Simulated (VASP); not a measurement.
A 63-atom supercell of GaSb (zinc blende) holds Ga vacancy in charge state +0. It is relaxed twice, with the total moment held at 1 and at 3 μB. These are PBE GGA, VASP's PBE PAW potentials (set 64) (plane waves; VASP 6.6.1) values and carry that method's errors. Numerical set-up: PREC = Normal, LREAL = Auto, ISYM = 0, EDIFF = 1E-5, 400 eV cut-off, 1×1×1 Γ-centred mesh, Gaussian smearing of 0.050 eV, potentials Ga Sb.

The supercell is sampled at Γ alone, which is coarse: total energies, pressure and levels can be off, energies of defects by several tenths of an eV.

Task: Which spin state lies lower, and by how much?

Result: The state with 1 μB lies lower, by 0.20 eV.

The cell is a supercell with a defect, built from GaSb (zinc blende).
